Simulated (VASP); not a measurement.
# SiH₃I: convergence, NMR shieldings

SiH₃I, molecule in box, 5 atoms in the cell. PBEsol, GIPAW shieldings; PAW potentials Si_GW, I_GW, H_GW (PBE set). VASP 6.6.1.

Wanted: isotropic shielding within 10 ppm; span within 20 ppm.

Isolated molecule: yes.

POSCAR of the starting run:
```
SiH3I
1.0
   11.0500000000      0.0000000000      0.0000000000
    0.0000000000     10.3700000000      0.0000000000
    0.0000000000      0.0000000000     10.2300000000
Si I H
1 1 3
Direct
    0.4504751176      0.4814320193      0.5004838710
    0.6381040706      0.3857135969      0.5801612903
    0.3618959294      0.4833317223      0.6091055718
    0.4047104118      0.4018756066      0.3908944282
    0.4766380118      0.6142864031      0.4555180880
```

The series start from ENCUT (eV): 450; Vacuum around the molecule (Å): 8; EDIFF (eV): 1e-8; PREC: Accurate; Projectors: LREAL = F, NLSPLINE = T; LNMR_SYM_RED: yes; ALGO: Normal. Each series keeps the choices made before it, and each single choice may use up half of a tolerance.

## ENCUT (eV)

| ENCUT (eV) | Isotropic shielding, largest deviation (ppm) | Span, largest deviation (ppm) |
|---|---|---|
| 300 | 7 | 7 |
| 400 | 3 | 3 |
| 450 | 2 | 2 |
| 550 | 0 | 0 |
| 600 | 0 | 0 |
| 750 (reference) | 0 | 0 |

Chosen: 400, the loosest value from which every tighter one stays within half of the tolerance.

## Vacuum around the molecule (Å)

| Vacuum around the molecule (Å) | Isotropic shielding, largest deviation (ppm) | Span, largest deviation (ppm) |
|---|---|---|
| 6 | 66 | 72 |
| 8 | 8 | 7 |
| 10 | 1 | 1 |
| 12 (reference) | 0 | 0 |

Chosen: 10.

## EDIFF (eV)

| EDIFF (eV) | Isotropic shielding, largest deviation (ppm) | Span, largest deviation (ppm) |
|---|---|---|
| 0.0001 | 3 | 34 |
| 1e-5 | 7 | 9 |
| 1e-6 | 1 | 2 |
| 1e-7 | 0 | 1 |
| 1e-8 | 0 | 0 |
| 1e-9 (reference) | 0 | 0 |

Chosen: 1e-6.

## PREC

| PREC | Isotropic shielding, largest deviation (ppm) | Span, largest deviation (ppm) |
|---|---|---|
| Accurate | 0 | 0 |
| Normal | 0 | 0 |

Chosen: Normal; it ran faster than the first row here, though the host's load varied.

## Projectors

| Projectors | Isotropic shielding, largest deviation (ppm) | Span, largest deviation (ppm) |
|---|---|---|
| LREAL = F, NLSPLINE = T | 0 | 0 |
| LREAL = Auto | 0 | 0 |
| LREAL = F, NLSPLINE = F | 0 | 0 |

Chosen: LREAL = F, NLSPLINE = T.

## LNMR_SYM_RED

| LNMR_SYM_RED | Isotropic shielding, largest deviation (ppm) | Span, largest deviation (ppm) |
|---|---|---|
| yes | 0 | 0 |
| no | 0 | 0 |

Chosen: yes.

## ALGO

| ALGO | Isotropic shielding, largest deviation (ppm) | Span, largest deviation (ppm) |
|---|---|---|
| Normal | 0 | 0 |
| Fast | 0 | 0 |
| All | 0 | 0 |

Chosen: Normal.

A joint check of all choices isn't shown.

## The input

INCAR:
```
SYSTEM = SiH3I
  GGA = PS
  PREC = Normal
  ENCUT = 400
  EDIFF = 1E-6
  LREAL = .False.
  LASPH = .True.
  ALGO = Normal
  NELM = 120
  LWAVE = .False.
  LCHARG = .False.
  LCHIMAG = .True.
  LNMR_SYM_RED = .True.
  NLSPLINE = .True.
  ISMEAR = 0
  SIGMA = 0.01
```

KPOINTS:
```
k-points
0
Gamma
  1 1 1
```

POSCAR:
```
SiH3I
1.0
   13.0500000000      0.0000000000      0.0000000000
    0.0000000000     12.3700000000      0.0000000000
    0.0000000000      0.0000000000     12.2300000000
Si I H
1 1 3
Direct
    0.4580651379      0.4844341180      0.5004047424
    0.6169386958      0.4041915926      0.5670523303
    0.3830613042      0.4860266742      0.5912632870
    0.4193141801      0.4177405044      0.4087367130
    0.4802183931      0.5958084074      0.4627923173
```

Commands:
```
cat potpaw_PBE.64/Si_GW/POTCAR potpaw_PBE.64/I_GW/POTCAR potpaw_PBE.64/H_GW/POTCAR > POTCAR
mpirun -np 4 vasp_std > vasp.out
```

Limits: The response is non-relativistic, which costs accuracy next to heavy atoms.

The chosen input took VASP 6.6.1 95 s on 4 cores (Intel Xeon Platinum 8259CL @ 2.50GHz (Skylake/Cascade Lake)), a shared host.

## An input that fails: the Gamma-only program

VASP's message: The Gamma-only version (vasp_gam) does not support the use of LCHIMAG = .TRUE.. Please use vasp_std or vasp_ncl.

Changes against the starting input:
```
- vasp_std
+ vasp_gam
(KPOINTS)
-k-points
+Automatic mesh
+  0 0 0
```
